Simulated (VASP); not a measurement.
# W2CN4 (P-6m2) in VASP: further runs, part 2 of 2

VASP 6.6.1. The steps go on from the part before.

**3. Relaxation of cell and atoms, PBE**

This run uses another cell than the first one, of 12.17 Å³/atom.

INCAR

```
SYSTEM = W2CN4
PREC = Accurate ; ENCUT = 600
EDIFF = 1E-7 ; ISMEAR = 0
SIGMA = 0.15 ; LREAL = .False.
LASPH = .True. ; NELM = 120
ALGO = Normal ; ISIF = 3
LWAVE = .False. ; LCHARG = .False.
GGA = PE ; IBRION = 2
NSW = 36 ; EDIFFG = -0.08
GGA_COMPAT = .False. ; NELMIN = 4
```

KPOINTS

```
Automatic mesh
0
Gamma
  5 5 1
  0 0 0
```

POSCAR

```
W2CN4
1.0
    2.9500000000      0.0000000000      0.0000000000
   -1.4750000000      2.5547749400      0.0000000000
    0.0000000000      0.0000000000     11.3000000000
W C N
2 1 4
Direct
    0.3333333300      0.6666666700      0.7800000000
    0.3333333300      0.6666666700      0.2200000000
    0.0000000000      0.0000000000      0.0000000000
    0.0000000000      0.0000000000      0.6700000000
    0.0000000000      0.0000000000      0.8910000000
    0.0000000000      0.0000000000      0.1090000000
    0.0000000000      0.0000000000      0.3300000000
```

Potentials or basis: VASP PAW PBE potentials, release 64 (W_sv, C, N).

Run with:

```sh
cat potpaw_PBE.64/W_sv/POTCAR potpaw_PBE.64/C/POTCAR potpaw_PBE.64/N/POTCAR > POTCAR
mpirun -np 1 vasp_std > vasp.out
```

OUTCAR:

```text
SYSTEM = W2CN4
   PREC = Accurate
   ENCUT = 600
   EDIFF = 1E-7
   ISMEAR = 0
   LREAL = .False.
   LASPH = .True.
   NELM = 120
   ISIF = 3
   GGA = PE
   IBRION = 2
   NSW = 36
   EDIFFG = -0.08
   NELMIN = 4

 ion  position               nearest neighbor table
   1  0.333  0.667  0.780-   4 2.11   4 2.11   4 2.11   5 2.12   5 2.12   5 2.12
   2  0.333  0.667  0.220-   7 2.11   7 2.11   7 2.11   6 2.12   6 2.12   6 2.12
   3  0.000  0.000  0.000-   5 1.23   6 1.23
   4  0.000  0.000  0.670-   1 2.11   1 2.11   1 2.11
   5  0.000  0.000  0.891-   3 1.23   1 2.12   1 2.12   1 2.12
   6  0.000  0.000  0.109-   3 1.23   2 2.12   2 2.12   2 2.12
   7  0.000  0.000  0.330-   2 2.11   2 2.11   2 2.11

  LATTYP: Found a hexagonal cell.
 ALAT       =     2.9500000000
 C/A-ratio  =     3.8305084746
[... 180 lines left out ...]
  -------------------------------------------------------------------------------------
  Total        0.8716375      0.8716375      6.8441980     -0.0000000      0.0000000      0.0000000
  in kB       16.3980941     16.3980941    128.7597246     -0.0000000      0.0000000      0.0000000
  external PRESSURE =      53.8519709 kB  Pullay stress =       0.0000000 kB
[... 192 lines left out ...]
--------------------------------------- Ionic step        6  -------------------------------------------

 number of electron      52.0000007 magnetization

 Free energy of the ion-electron system (eV)
  ---------------------------------------------------
  ext. energy  EPLUGINS =         0.00000000
  ---------------------------------------------------
  free energy    TOTEN  =       -67.37347713 eV

  energy without entropy =      -67.32975445  energy(sigma->0) =      -67.35161579

 E-fermi :   5.6346     XC(G=0): -10.5732

 val. band max:        5.5930905566   @ k =   0.0000   0.0000   0.0000
 cond. band min:       5.6604188333   @ k =   0.4000   0.0000   0.0000
 fundamental gap:      0.0673282767
 Fermi energy:         5.6345593835

 k-point     1 :       0.0000    0.0000    0.0000
  band No.  band energies     occupation
      1     -69.5599      2.00000
      2     -69.5598      2.00000
      3     -33.9006      2.00000
      4     -33.9003      2.00000
      5     -33.4608      2.00000
      6     -33.4608      2.00000
[... 193 lines left out ...]
  FREE ENERGIE OF THE ION-ELECTRON SYSTEM (eV)
  ---------------------------------------------------
  free  energy   TOTEN  =       -67.3734771329 eV

  energy  without entropy=      -67.3297544483  energy(sigma->0) =      -67.35161579

 reached required accuracy - stopping structural energy minimisation
```

OSZICAR:

```text
N       E                     dE             d eps       ncg     rms          rms(c)
DAV:   1     0.611723318732E+03    0.61172E+03   -0.32688E+04   310   0.197E+03
DAV:   2    -0.305128600516E+02   -0.64224E+03   -0.62842E+03   369   0.549E+02
DAV:   3    -0.763733654825E+02   -0.45861E+02   -0.45527E+02   384   0.145E+02
[... 76 lines left out ...]
DAV:   6    -0.673734862487E+02   -0.58136E-05   -0.12972E-04   391   0.696E-02    0.233E-02
DAV:   7    -0.673734780116E+02    0.82372E-05   -0.53855E-05   397   0.516E-02    0.929E-03
DAV:   8    -0.673734776221E+02    0.38948E-06   -0.29601E-06   383   0.141E-02    0.209E-03
DAV:   9    -0.673734772283E+02    0.39378E-06   -0.43314E-07   317   0.410E-03    0.127E-03
DAV:  10    -0.673734771329E+02    0.95414E-07   -0.68373E-08   246   0.217E-03
   6 F= -.67373477E+02 E0= -.67351616E+02  d E =-.666465E-02
```

It took 3.3 min on 1 thread of Intel Xeon 8481C, shared host; peak memory 0.23 GiB.

What came out:

```
Free energy                           : -67.3735 eV
Relaxed volume                        : 12.65 Å³/atom
Relaxed cell                          : a = 2.967 Å, b = 2.967 Å, c = 11.620 Å, α = 90.00°, β = 90.00°, γ = 120.00°
Space group after relaxing (to 0.1 Å) : P-6m2 (No. 187)
Energy gained by relaxing             : 169.9 meV/atom
Ionic steps                           : 6
Pressure after relaxing               : -0.1 GPa
Largest force after relaxing          : 0.069 eV/Å
Band gap on the k mesh                : 0.07 eV (least direct gap 0.39 eV)
```

Forces in eV/Å, atoms in the order of the input:
```
W    0.000  0.000 -0.069
W    0.000  0.000  0.069
C    0.000  0.000  0.000
N    0.000  0.000  0.027
N    0.000  0.000  0.024
N    0.000  0.000 -0.024
N    0.000  0.000 -0.027
```

Step by step:
| step | energy change (eV) | largest force (eV/Å) | pressure (GPa) | volume (Å³) |
| --- | --- | --- | --- | --- |
| 1 | 0.0000 | 5.5897 | 5.39 | 85.16 |
| 2 | -0.4829 | 3.9310 | 5.14 | 90.26 |
| 3 | -1.1805 | 0.3945 | 1.63 | 88.02 |
| 4 | -1.1823 | 0.3569 | 1.59 | 87.91 |
| 5 | -1.1788 | 0.3879 | -2.04 | 89.41 |
| 6 | -1.1890 | 0.0688 | -0.08 | 88.58 |

Final structure:
```
W C N
1.0
     2.96684    0.00000    0.00000
    -1.48342    2.56936    0.00000
     0.00000    0.00000   11.61988
W C N
2 1 4
Direct
  0.33333 0.66667 0.76648
  0.33333 0.66667 0.23352
  0.00000 0.00000 0.00000
  0.00000 0.00000 0.67627
  0.00000 0.00000 0.89193
  0.00000 0.00000 0.10807
  0.00000 0.00000 0.32373
```

Caveat: the k points lie up to 0.54 Å⁻¹ apart in the final cell; spin-orbit coupling is left out, which moves the levels of the heavy elements; this functional lacks dispersion, which binds layers or chains, so the pressure and a relaxed spacing across them are unreliable; the relaxation stopped at a loose force limit of 0.08 eV/Å, so its end isn't a converged minimum.

**4. Single point, PBE**

INCAR

```
SYSTEM = W2CN4
PREC = Accurate
ENCUT = 600
EDIFF = 1E-6
ISMEAR = 0
SIGMA = 0.1
LREAL = .FALSE.
LASPH = .TRUE.
NELM = 120
ALGO = Normal
ISIF = 2
LWAVE = .FALSE.
LCHARG = .FALSE.
GGA = PE
NBANDS = 35
GGA_COMPAT = .FALSE.
```

KPOINTS

```
Automatic mesh
0
G
  6 6 2
  0 0 0
```

POSCAR

```
W2CN4
1.0
    2.9621823464      0.0000000000      0.0000000000
   -1.4810911732      2.5653251626      0.0000000000
    0.0000000000      0.0000000000     11.6213752603
W C N
2 1 4
Direct
    0.3333333333      0.6666666667      0.7663032152
    0.3333333333      0.6666666667      0.2336967848
    0.0000000000      0.0000000000      0.0000000000
    0.0000000000      0.0000000000      0.6766141785
    0.0000000000      0.0000000000      0.8919959672
    0.0000000000      0.0000000000      0.1080040328
    0.0000000000      0.0000000000      0.3233858215
```

Run with:

```sh
cat potpaw_PBE.64/W_sv/POTCAR potpaw_PBE.64/C/POTCAR potpaw_PBE.64/N/POTCAR > POTCAR
mpirun -np 1 vasp_std > vasp.out
```

Run time: 88 s. Hardware: 1 thread of Intel Xeon 8481C, shared host; peak memory 0.24 GiB.

The run converged. Its results:

- Free energy: -67.4342 eV
- Pressure: 0.7 GPa
- Largest force: 0.157 eV/Å
- Band gap on the k mesh: 0.06 eV (least direct gap 0.08 eV)

Forces on the atoms (eV/Å):
```
W    0.000  0.000  0.028
W    0.000  0.000 -0.028
C    0.000  0.000  0.000
N    0.000  0.000 -0.157
N    0.000  0.000  0.152
N    0.000  0.000 -0.152
N    0.000  0.000  0.157
```

Stress tensor (GPa, compression positive):
```
0.60 0.00 0.00
0.00 0.60 0.00
0.00 0.00 0.75
```

Levels at points of the mesh, in eV from the valence-band top:
```tsv
k point	band 22	band 23	band 24	band 25	band 26	band 27	band 28	band 29	band 30	band 31
(0.00, 0.00, 0.00)	-4.72	-3.54	-3.54	0.00	0.00	1.44	1.54	1.54	1.83	2.33
(0.50, 0.00, 0.00)	-3.78	-3.64	-3.09	-0.46	-0.01	0.07	1.53	2.74	3.02	3.04
(0.00, 0.00, 0.50)	-4.72	-3.54	-3.54	0.00	0.00	1.48	1.54	1.54	1.75	2.39
(0.50, 0.00, 0.50)	-3.71	-3.71	-3.10	-0.45	-0.02	0.06	1.53	2.74	3.02	3.04
```

Caveat: spin-orbit coupling is left out, which moves the levels of the heavy elements; this functional lacks dispersion, which binds layers or chains, so the pressure and a relaxed spacing across them are unreliable. A k mesh can miss the band edges.

**5. Overview**

```csv
task,cell,k mesh,smearing,gap on the mesh (eV),pressure (GPa),largest force (eV/Å)
single point,"a = 2.962, b = 2.962, c = 11.621 Å, angles 90.0, 90.0, 120.0°, 7 atoms, atomic positions A",5 × 5 × 1,gaussian 0.15 eV,0.07,0.9,0.14
relaxation of cell and atoms,"relaxed from a = 2.950, b = 2.950, c = 11.300 Å, angles 90.0, 90.0, 120.0°, 7 atoms, atomic positions B",5 × 5 × 1,gaussian 0.15 eV,0.07,-0.1,0.07
single point,"a = 2.962, b = 2.962, c = 11.621 Å, angles 90.0, 90.0, 120.0°, 7 atoms, atomic positions A",6 × 6 × 2,gaussian 0.1 eV,0.06,0.7,0.16
```

Alike in all rows: level PBE; potentials or basis VASP PAW PBE potentials, release 64 (W_sv, C, N); no spin polarisation; cutoff (eV) 600.

Caveats: some runs use coarse meshes; spin-orbit coupling is left out, which moves the levels of the heavy elements; this functional lacks dispersion, which binds layers or chains, so the pressure and a relaxed spacing across them are unreliable; the relaxation stopped at a loose force limit of 0.08 eV/Å, so its end isn't a converged minimum (at least some runs).

Absolute energies hang on the potentials; compare differences alone.
